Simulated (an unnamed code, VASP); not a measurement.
# Cross-check of Nb (Nb wire along [110], 9 atoms a period) between VASP and the unnamed code

One calculation is typed for both programs; each brings its own data sets. How far apart do they land? The structure shown is the start of the unnamed-code relaxation below; VASP solves that cell, so the two are compared at the walk's first step.

Method: plane waves, with VASP 6.6.1 beside it; PBE, in the unnamed code.

## (1) Set-up

The cell holds 9 atoms: 9 Nb. Its edges and angles: a = 10.110 Å, b = 11.481 Å, c = 4.681 Å, α = 90.0°, β = 90.0°, γ = 90.0°. Vacuum lies along a and b. The structure's axis is c.

## (2) the unnamed code: relaxation, PBE

The unnamed code runs on its PAW soft_1 files.

The two programs are compared at the cell with which this relaxation starts, whose forces are those of its first step.

Input file input.yaml:

```yaml
crystal:
  lattice:
    - [10.11, 0.0, 0.0]
    - [0.0, 11.481, 0.0]
    - [0.0, 0.0, 4.6810468915]
  atoms:
    - { symbol: Nb, position: [0.336300692, 0.703862633, 0.0] }
    - { symbol: Nb, position: [0.5, 0.500002042, 0.0] }
    - { symbol: Nb, position: [0.663699308, 0.703862633, 0.0] }
    - { symbol: Nb, position: [0.336300692, 0.500002042, 0.5] }
    - { symbol: Nb, position: [0.5, 0.296141451, 0.5] }
    - { symbol: Nb, position: [0.5, 0.703862633, 0.5] }
    - { symbol: Nb, position: [0.663699308, 0.500002042, 0.5] }
    - { symbol: Nb, position: [0.336300692, 0.296141451, 0.0] }
    - { symbol: Nb, position: [0.663699308, 0.296141451, 0.0] }
kpoints:
  mp_grid: { grid: [1, 1, 18] }
scf:
  occupations: { method: fermi_dirac, width: 0.05 }
hamiltonian:
  xc: pbe
  pseudopotentials: { kind: paw, paw: { folder: soft_1 } }
relax:
  cell: { fix: [a, b, alpha, beta, gamma] }
  max_steps: 45
  f_tol: 0.03
```

Command:

```bash
dft run input.yaml --threads 4 --pin off --max-ram 16384MiB --backend cpu --events-out ev --progress --plain --runs-dir out
```

Numbers of over 12 decimals in the logs are rounded to 6 here.

Log:

```text
Engine: dft, aarch64-unknown-linux-gnu
Pseudopotentials: kind: paw
Pseudopotential: Nb, paw, valence charge 13, recommended cutoff 420 eV (normal), soft_1/Nb.paw
Functional definition: PBE
  parameter kappa = 0.804
  parameter beta = 0.066725
  exchange = pbe_x(kappa = kappa, mu = beta*pi^2/3)
  correlation = pbe_c(beta = beta)
Crystal: 9 atoms, lattice volume = 543.343 Å³
Basis set: ecut = 420 eV, 10605 PW (Γ), exchange–correlation on 144×160×64 points (8 copies of the dense FFT grid, shifted against one another)
Bands: 71, of which v1, the nominal top of the filled ones, is band 59 counted from 1 (58 counted from 0)
Symmetry: 8 space group operations
Space group: Pmmm (ITA 47), of the structure as read, at distance tolerance 8.2e-5 Å
k-points: 10 of 18
Non-local potential: Nb, projectors of the file, l = 0: 3, l = 1: 2, l = 2: 2, l = 3: 1
PAW form: soft (Blöchl's): semilocal exchange-correlation on the pseudo side does not see the compensation charge
PAW one-centre angular grid: Nb, 590 points (default); XC on 64 Gauss nodes
Initial density: superposition of atomic densities (neutral atoms: chi_scale 0, normalization atom)
Initial wavefunctions: pseudopotential atomic-orbital guess
Functional: x = pbe(κ = 0.804, μ = 0.219515), c = pbe(β = 0.066725)
SCF iter   1: F=—  HF=-40966.465107 eV  |F-HF|=—  |Δ(HF+E_count)|=         —  Δρ=5.70e-2  dr2=8.25e1  ethr=3.10e-3  ⟨swp⟩=9.7  Hψ=3006  notcnv=0
preconditioner: auto → LDOS  [metal: Δε(μ)=0.037 eV  Ē_g=3.242 eV  σ=0.050 eV  W_gap=0.18  n_scr=82 (ndim 8)  ℏωp=10.7 eV  f_vac=0.446  D(μ)=8.20/eV (n_scr^D=40)  β→1.0]
SCF iter   2: F=—  HF=-40969.274238 eV  |F-HF|=—  |Δ(HF+E_count)|=    2.81e0  Δρ=8.22e-2  dr2=2.27e2  ethr=3.10e-3  ⟨swp⟩=6.9  Hψ=3274  notcnv=0  defer=4  recentre
SCF iter   3: F=—  HF=-40955.119135 eV  |F-HF|=—  |Δ(HF+E_count)|=    1.42e1  Δρ=2.33e-2  dr2=1.53e1  ethr=3.10e-3  ⟨swp⟩=6.3  Hψ=2548  notcnv=0  defer=1
SCF iter   4: F=—  HF=-40953.231447 eV  |F-HF|=—  |Δ(HF+E_count)|=    1.89e0  Δρ=4.62e-3  dr2=5.58e-1  ethr=3.10e-3  ⟨swp⟩=4.4  Hψ=1269  notcnv=0
SCF iter   5: F=—  HF=-40953.197053 eV  |F-HF|=—  |Δ(HF+E_count)|=   3.44e-2  Δρ=1.75e-3  dr2=3.01e-2  ethr=4.77e-4  ⟨swp⟩=4.8  Hψ=1207  notcnv=0
SCF iter   6: F=—  HF=-40953.199747 eV  |F-HF|=—  |Δ(HF+E_count)|=   2.69e-3  Δρ=6.18e-4  dr2=8.93e-3  ethr=2.57e-5  ⟨swp⟩=2.0  Hψ=1171  notcnv=0
SCF iter   7: F=—  HF=-40953.199954 eV  |F-HF|=—  |Δ(HF+E_count)|=   2.07e-4  Δρ=2.16e-4  dr2=1.10e-3  ethr=7.63e-6  ⟨swp⟩=2.0  Hψ=946  notcnv=0
SCF iter   8: F=—  HF=-40953.199968 eV  |F-HF|=—  |Δ(HF+E_count)|=   1.45e-5  Δρ=6.51e-5  dr2=9.95e-5  ethr=9.41e-7  ⟨swp⟩=2.0  Hψ=921  notcnv=0
SCF iter   9: F=—  HF=-40953.200320 eV  |F-HF|=—  |Δ(HF+E_count)|=   3.51e-4  Δρ=2.36e-5  dr2=7.34e-6  ethr=8.50e-8  ⟨swp⟩=2.1  Hψ=948  notcnv=0
SCF iter  10: F=—  HF=-40953.200323 eV  |F-HF|=—  |Δ(HF+E_count)|=   2.79e-6  Δρ=8.93e-6  dr2=1.57e-6  ethr=6.27e-9  ⟨swp⟩=2.7  Hψ=1196  notcnv=0
SCF iter  11: F=—  HF=-40953.200323 eV  |F-HF|=—  |Δ(HF+E_count)|=   4.39e-7  Δρ=3.44e-6  dr2=1.45e-7  ethr=1.34e-9  ⟨swp⟩=2.3  Hψ=951  notcnv=0
SCF iter  12: F=-40953.200323 eV  HF=-40953.200323 eV  |F-HF|=3.67e-9  |Δ(HF+E_count)|=   4.69e-8  Δρ=9.26e-7  dr2=1.32e-8  ethr=8.55e-11  ⟨swp⟩=5.6  Hψ=2226  notcnv=0
SCF 1 converged in 12 iterations: F = -40953.200323 eV  dr2 = 1.32e-8
  greatest PAW one-centre occupation: 0.998 electrons in one spin orbital (limit 2), on the Nb atom at site 1 (counted from 0), in its partial waves of l = 0
relax step   1: F+E_penalty+E_count = -40953.20032314 eV  Δ(F+E_penalty+E_count) = +0.000e0 eV  max|allowed force component| = 2.590e0 eV/Å  Δτ_max = 0.0000 Å  P = -6.660 GPa  Ω = 543.343 Å³  fix = [a, b, alpha, beta, gamma]  reactions: a -6.900, b -5.004 GPa  (12 SCF iters, dr2 threshold 1.00e-7 eV, accepted)
[...]
relax step   6: F+E_penalty+E_count = -40956.11886225 eV  Δ(F+E_penalty+E_count) = -6.389e-3 eV  max|allowed force component| = 1.493e-2 eV/Å  Δτ_max = 0.0173 Å  P = -0.074 GPa  Ω = 521.767 Å³  energy of the carried Pulay correction = +8.177e-4 eV  fix = [a, b, alpha, beta, gamma]  reactions: a -0.014, b -0.063 GPa  (7 SCF iters, dr2 threshold 9.00e-7 eV, accepted)
[...]
relax step   7: F+E_penalty+E_count = -40956.12018835 eV  Δ(F+E_penalty+E_count) = -1.326e-3 eV  max|allowed force component| = 1.631e-2 eV/Å  Δτ_max = 0.0090 Å  P = +0.008 GPa  Ω = 519.361 Å³  energy of the carried Pulay correction = +9.109e-4 eV  fix = [a, b, alpha, beta, gamma]  reactions: a -0.013, b -0.002 GPa  (8 SCF iters, dr2 threshold 5.34e-8 eV, accepted)
[...]
relax step   8: F+E_penalty+E_count = -40956.11927796 eV  Δ(F+E_penalty+E_count) = +9.104e-4 eV  max|allowed force component| = 1.642e-2 eV/Å  Δτ_max = 0.0000 Å  P = +0.009 GPa  Ω = 519.361 Å³  fix = [a, b, alpha, beta, gamma]  reactions: a -0.011, b -0.000 GPa  stress off target by 3.88e-2 GPa on what of the cell is left free  SCF on the basis re-selected at this cell (its energy is not comparable with the rows above)  (7 SCF iters)
basis re-selected at this cell: Δ(F+E_penalty+E_count) = +9.104e-4 eV, ΔP = +0.001 GPa vs the last step (what re-selecting the basis moved, of the pressure what is left beyond the Pulay correction that the steps carried, after the strain that the cell walked since its last selection, with what the two solves' SCF thresholds leave and, on support functions, any second-order correction that the steps lacked; it is no measure of the basis error at this ecutwfc). The dense FFT grid was sized anew with the basis: this SCF ran on 72×80×30 points, the steps before it on 72×80×32, so part of this shift can come from that change (see relax.cell in the input reference). [rest of the remark cut]
SCF converged after 7 iterations
Free energy (F): -40956.119278 eV
Harris-Foulkes:  -40956.119278 eV  (|F-HF|=6.55e-11)
Internal energy: -40956.008150 eV  (E = F + TS)
E sigma→0 (E₀):  -40956.063714 eV
Entropy (-TS):   -0.111128 eV (-12.348 meV/atom)
Fermi energy:    3.459864 eV
--- Per-component energies (eV) ---
  E_band       = -2311.023769
  E_kinetic    = 3356.209728
  E_local      = -33439.248813  (includes V_loc(G=0)·N_el)
  E_nonlocal   = 875.038862
  E_hartree    = 14877.560846
  E_xc         = -1479.749065
  E_vxc        = -1789.746832  (∫ρ·V_xc dr)
  E_paw        = -27745.789324  (= ΣΔE_a)
  E_vpaw       = -1068.398096  (= ΣTr[D̂ρ^β])
  E_aug_tail   = 0.000395  (compensation charges beyond the density's cutoff)
  E_ewald      = 2599.969221
  E_smearing   = -0.111128  (= −TS)
  E_closure    = 0.000000  (closes the sum)
  Σ components = -40956.119278   (vs F -40956.119278, Δ=0.00e0)
--- Forces (eV/Å), atoms counted from 1 ---
  atom   1  Nb    -0.00045195     0.00981863     0.00000000
  atom   2  Nb     0.00000000     0.00000000     0.00000000
  atom   3  Nb     0.00045195     0.00981863     0.00000000
  atom   4  Nb    -0.01641546     0.00000000     0.00000000
  atom   5  Nb     0.00000000    -0.00982016     0.00000000
  atom   6  Nb     0.00000000     0.00982016     0.00000000
  atom   7  Nb     0.01641546     0.00000000     0.00000000
  atom   8  Nb    -0.00045195    -0.00981863     0.00000000
  atom   9  Nb     0.00045195    -0.00981863     0.00000000
  max |Σ_I F_I| component: 3.47e-18 eV/Å
--- Stress (GPa, compression-positive) ---
       -0.010975       0.000000       0.000000
        0.000000      -0.000181       0.000000
        0.000000       0.000000       0.038779
  P = ⅓ Tr σ = 0.0092 GPa (0.092 kbar)
--- Relaxed structure (7 steps of the walk, 7 accepted, 1 SCFs on fresh bases) ---
  F+E_penalty+E_count = -40956.11927796 eV   max|allowed force component| = 1.642e-2 eV/Å   (the final SCF, on the basis selected at the relaxed cell)
  cell:  # Å, volume = 519.3606 Å³
    - [10.11, 0.0, 0.0]
    - [0.0, 11.481, 0.0]
    - [0.0, 0.0, 4.474434]
  atoms:
    - { symbol: Nb, position: [0.361455, 0.693427, 0.0] }
    - { symbol: Nb, position: [0.500000, 0.500002042, 0.0] }
    - { symbol: Nb, position: [0.638545, 0.693427, 0.0] }
    - { symbol: Nb, position: [0.348379, 0.500002042, 0.500000] }
    - { symbol: Nb, position: [0.500000, 0.301903, 0.500000] }
    - { symbol: Nb, position: [0.500000, 0.698101, 0.500000] }
    - { symbol: Nb, position: [0.651621, 0.500002042, 0.500000] }
    - { symbol: Nb, position: [0.361455, 0.306577, 0.0] }
    - { symbol: Nb, position: [0.638545, 0.306577, 0.0] }
```

It took 45 s on 4 threads of Arm Neoverse V2, shared host; peak memory 1.2 GiB.

## (3) VASP: single point, PBE, start cell

The same cell, functional, mesh and smearing now go to VASP, with its own data sets.

Lines of VASP's logs that name or quote its potential files are left out.

Input file INCAR:

```
SYSTEM = Nb
PREC = Accurate
ENCUT = 400
EDIFF = 1E-06
NELM = 120
ISMEAR = -1
SIGMA = 0.05
LREAL = .FALSE.
ALGO = Normal
GGA = PE
NBANDS = 72
LASPH = .TRUE.
LORBIT = 11
LWAVE = .FALSE.
LCHARG = .FALSE.
ISIF = 2
GGA_COMPAT = .FALSE.
KPAR = 2
```

Input file POSCAR:

```
Nb
1.0
   10.1100000000      0.0000000000      0.0000000000
    0.0000000000     11.4810000000      0.0000000000
    0.0000000000      0.0000000000      4.6810470000
Nb
9
Direct
    0.3363006924      0.7038626426      0.0000000000
    0.5000000000      0.5000020468      0.0000000000
    0.6636993076      0.7038626426      0.0000000000
    0.3363006924      0.5000020468      0.5000000000
    0.5000000000      0.2961414511      0.5000000000
    0.5000000000      0.7038626426      0.5000000000
    0.6636993076      0.5000020468      0.5000000000
    0.3363006924      0.2961414511      0.0000000000
    0.6636993076      0.2961414511      0.0000000000
```

Input file KPOINTS:

```
Automatic mesh
0
Gamma
1 1 18
0 0 0
```

PAW data sets: Nb_sv (PBE family, release 64).

Command:

```bash
mpirun -np 2 vasp_std
```

Log:

```text
[banner, memory and clock lines left out]
running    2 mpi-ranks, on    1 nodes
 distrk:  each k-point on    1 cores,    2 groups
 distr:  one band on    1 cores,    1 groups

 POSCAR found type information on POSCAR Nb
 POSCAR found :  1 types and       9 ions
 LDA part: xc-table for (Slater+PW92), standard interpolation
 POSCAR, INCAR and KPOINTS ok, starting setup
 FFT: planning ... GRIDC
 FFT: planning ... GRID_SOFT
 FFT: planning ... GRID
 WAVECAR not read
 entering main loop
       N       E                     dE             d eps       ncg     rms          rms(c)
DAV:   1     0.980606391575E+03    0.98061E+03   -0.57925E+04  1960   0.119E+03
DAV:   2     0.441688235181E+02   -0.93644E+03   -0.90548E+03  1768   0.458E+02
DAV:   3    -0.717934475450E+02   -0.11596E+03   -0.11272E+03  2416   0.947E+01
DAV:   4    -0.861750038755E+02   -0.14382E+02   -0.14126E+02  2576   0.321E+01
DAV:   5    -0.875344132839E+02   -0.13594E+01   -0.13494E+01  2400   0.857E+00    0.194E+01
DAV:   6    -0.812680553607E+02    0.62664E+01   -0.13908E+02  2368   0.380E+01    0.151E+01
DAV:   7    -0.766284721199E+02    0.46396E+01   -0.75002E+01  2304   0.234E+01    0.858E+00
DAV:   8    -0.752170398990E+02    0.14114E+01   -0.14053E+01  2488   0.126E+01    0.560E+00
DAV:   9    -0.743832341361E+02    0.83381E+00   -0.50156E+00  2320   0.770E+00    0.295E+00
DAV:  10    -0.742802363134E+02    0.10300E+00   -0.12080E+00  2288   0.394E+00    0.198E+00
DAV:  11    -0.742445037107E+02    0.35733E-01   -0.26098E-01  2248   0.257E+00    0.677E-01
DAV:  12    -0.742444966154E+02    0.70953E-05   -0.48080E-02  2424   0.787E-01    0.371E-01
DAV:  13    -0.742494374767E+02   -0.49409E-02   -0.13609E-02  2400   0.515E-01    0.169E-01
DAV:  14    -0.742551955732E+02   -0.57581E-02   -0.57782E-03  1920   0.307E-01    0.115E-01
DAV:  15    -0.742600839997E+02   -0.48884E-02   -0.41810E-03  2120   0.159E-01    0.544E-02
DAV:  16    -0.742625415605E+02   -0.24576E-02   -0.21331E-03  2072   0.129E-01    0.332E-02
DAV:  17    -0.742633260696E+02   -0.78451E-03   -0.52436E-04  2216   0.632E-02    0.180E-02
DAV:  18    -0.742635215702E+02   -0.19550E-03   -0.12413E-04  1952   0.320E-02    0.948E-03
DAV:  19    -0.742635785446E+02   -0.56974E-04   -0.47053E-05  1456   0.204E-02    0.460E-03
DAV:  20    -0.742635877358E+02   -0.91911E-05   -0.18209E-05  1784   0.116E-02    0.336E-03
DAV:  21    -0.742635893504E+02   -0.16147E-05   -0.28049E-06  1376   0.669E-03    0.136E-03
DAV:  22    -0.742635903482E+02   -0.99777E-06   -0.13410E-06  1264   0.419E-03
   1 F= -.74263590E+02 E0= -.74190977E+02  d E =-.145227E+00
```

OUTCAR, selected parts (step 3):

```text
ion  position               nearest neighbor table
   1  0.336  0.704  0.000-   6 2.87   6 2.87   2 2.87
   2  0.500  0.500  0.000-   8 2.87   9 2.87   4 2.87   7 2.87   4 2.87   7 2.87   1 2.87   3 2.87

  LATTYP: Found a simple orthorhombic cell.
 ALAT       =     4.6810470000
 B/A-ratio  =     2.1597732302
 C/A-ratio  =     2.4526564249

 Subroutine GETGRP returns: Found  8 space group operations
 (whereof  8 operations were pure point group operations)

The static configuration has the point symmetry D_2h.

 Found     10 irreducible k-points:

   k-points           NKPTS =     10   k-points in BZ     NKDIM =     10   number of bands    NBANDS=     72

   dimension x,y,z NGX =    70 NGY =   80 NGZ =   32
   dimension x,y,z NGXF=   140 NGYF=  160 NGZF=   64

   ENCUT  =  400.0 eV  29.40 Ry    5.42 a.u.  16.49 18.72  7.63*2*pi/ulx,y,z

   NELECT =     117.0000    total number of electrons

 k-points in reciprocal lattice and weights: Automatic mesh
   0.00000000  0.00000000  0.00000000       0.056
   0.00000000  0.00000000  0.05555556       0.111
   0.00000000  0.00000000  0.11111111       0.111
   0.00000000  0.00000000  0.16666667       0.111
   0.00000000  0.00000000  0.22222222       0.111
   0.00000000  0.00000000  0.27777778       0.111
   0.00000000  0.00000000  0.33333333       0.111
   0.00000000  0.00000000  0.38888889       0.111
   0.00000000  0.00000000  0.44444444       0.111
   0.00000000  0.00000000  0.50000000       0.056

 average (electrostatic) potential at core
       1 -87.6594       2 -86.8992       3 -87.6594       4 -87.6058       5 -87.0615
       6 -87.0650       7 -87.6058       8 -87.6566       9 -87.6566

 E-fermi :   1.2825

 k-point     1 :       0.0000    0.0000    0.0000
  band No.  band energies     occupation
    ...
     56       1.0553      1.97898
     57       1.0811      1.96500
     58       1.1550      1.85526
     59       1.1937      1.71046
     60       1.2564      1.25521
     61       1.4996      0.02570
     62       1.5566      0.00829
     63       1.6286      0.00197
     64       1.8191      0.00004
     65       1.9581      0.00000
    ...

 k-point     2 :       0.0000    0.0000    0.0556
  band No.  band energies     occupation
    ...
     56       1.0503      1.98097
     57       1.0677      1.97315
     58       1.1230      1.92098
     59       1.2453      1.35578
     60       1.2661      1.16312
     61       1.4228      0.11410
     62       1.5897      0.00429
     63       1.6408      0.00155
     64       1.8752      0.00001
     65       1.9747      0.00000
    ...

 k-point     3 :       0.0000    0.0000    0.1111
  band No.  band energies     occupation
    ...
     55       1.0147      1.99061
     56       1.0161      1.99035
     57       1.0684      1.97274
     58       1.0796      1.96601
     59       1.2108      1.61549
     60       1.3503      0.41005
     61       1.3601      0.35000
     62       1.6536      0.00120
     63       1.6731      0.00081
     64       1.9901      0.00000
    ...

  Total      -24.2434862    -17.8371184    -28.2526131      0.0000000      0.0000000     -0.0000000
  in kB      -71.4877749    -52.5970520    -83.3096538      0.0000000      0.0000000     -0.0000000
  external PRESSURE =     -69.1314935 kB  Pullay stress =       0.0000000 kB

  energy-cutoff  :      400.00
  volume of cell :      543.34
      direct lattice vectors                 reciprocal lattice vectors
    10.110000000  0.000000000  0.000000000     0.098911968  0.000000000  0.000000000
     0.000000000 11.481000000  0.000000000     0.000000000  0.087100427  0.000000000
     0.000000000  0.000000000  4.681047000     0.000000000  0.000000000  0.213627421

 POSITION                                       TOTAL-FORCE (eV/Angst)
 -----------------------------------------------------------------------------------
      3.40000      8.08105      0.00000         2.596007     -1.357426     -0.000000
      5.05500      5.74052      0.00000         0.000000      0.000000      0.000000
      6.71000      8.08105      0.00000        -2.596007     -1.357426      0.000000
      3.40000      5.74052      2.34052         1.740667      0.000000     -0.000000
      5.05500      3.40000      2.34052         0.000000      0.960462      0.000000
      5.05500      8.08105      2.34052         0.000000     -0.960462      0.000000
      6.71000      5.74052      2.34052        -1.740667      0.000000     -0.000000
      3.40000      3.40000      0.00000         2.596007      1.357426      0.000000
      6.71000      3.40000      0.00000        -2.596007      1.357426      0.000000
 -----------------------------------------------------------------------------------
    total drift:                                0.000000     -0.483033      0.000000

  FREE ENERGIE OF THE ION-ELECTRON SYSTEM (eV)
  ---------------------------------------------------
  free  energy   TOTEN  =       -74.2635903482 eV

  energy  without entropy=      -74.1183635517  energy(sigma->0) =      -74.19097695

 total charge
# of ion       s       p       d       tot
------------------------------------------
    1        2.207   5.902   2.494  10.603
    2        2.218   6.001   2.451  10.671
    3        2.207   5.902   2.494  10.603
    4        2.197   5.950   2.417  10.563
    5        2.218   5.954   2.481  10.652
    6        2.218   5.954   2.481  10.652
    7        2.197   5.950   2.417  10.563
    8        2.207   5.902   2.494  10.603
    9        2.207   5.902   2.494  10.603
--------------------------------------------------
tot         19.875  53.416  22.220  95.512

[... 3 further parts left out ...]
```

## (4) Comparison

Known differences besides the potentials themselves: the cutoff is 420 eV in the unnamed code and 400 eV in VASP. Total energies have different zeros and are not compared.

Forces (eV/Å; atoms numbered as in POSCAR):

| atom | unnamed code x, y, z | VASP x, y, z |
| --- | --- | --- |
| Nb1 | 2.590, -1.354, 0.000 | 2.596, -1.357, 0.000 |
| Nb2 | 0.000, 0.000, 0.000 | 0.000, 0.000, 0.000 |
| Nb3 | -2.590, -1.354, 0.000 | -2.596, -1.357, 0.000 |
| Nb4 | 1.731, 0.000, 0.000 | 1.741, 0.000, 0.000 |
| Nb5 | 0.000, 0.949, 0.000 | 0.000, 0.960, 0.000 |
| Nb6 | 0.000, -0.949, 0.000 | 0.000, -0.960, 0.000 |
| Nb7 | -1.731, 0.000, 0.000 | -1.741, 0.000, 0.000 |
| Nb8 | 2.590, 1.354, 0.000 | 2.596, 1.357, 0.000 |
| Nb9 | -2.590, 1.354, 0.000 | -2.596, 1.357, 0.000 |

The forces differ by 4.9 meV/Å r.m.s., which is 0.4 % of the r.m.s. force of 1.251 eV/Å (both taken over all components).

## (5) What came out

```json
{
 "r.m.s. force difference (single point, PBE, start cell)": "0.39 % of the r.m.s. force"
}
```

What this shows: The r.m.s. force difference is 0.39 % of the r.m.s. force (single point, PBE, start cell), within the 3 % picked in this series as the mark of a large difference. Such differences can come from data sets, numerical settings and the points named under the comparisons, not from the functional's error against experiment.

[Lines on the potential files, build, host, timing and source positions are cut from VASP's logs without a mark.]

[Logs are printed without paths, hosts, clocks, repeated set-up lines and the standing remarks that a program may print on its own settings, such as how far it seeks lower states.]

[Hosts, paths, dates, database ids (printed as entryN), source tags and the programs' standing remarks are cut or masked in the printed files.]

[VASP runs that did not converge can be left out without a line of their own.]
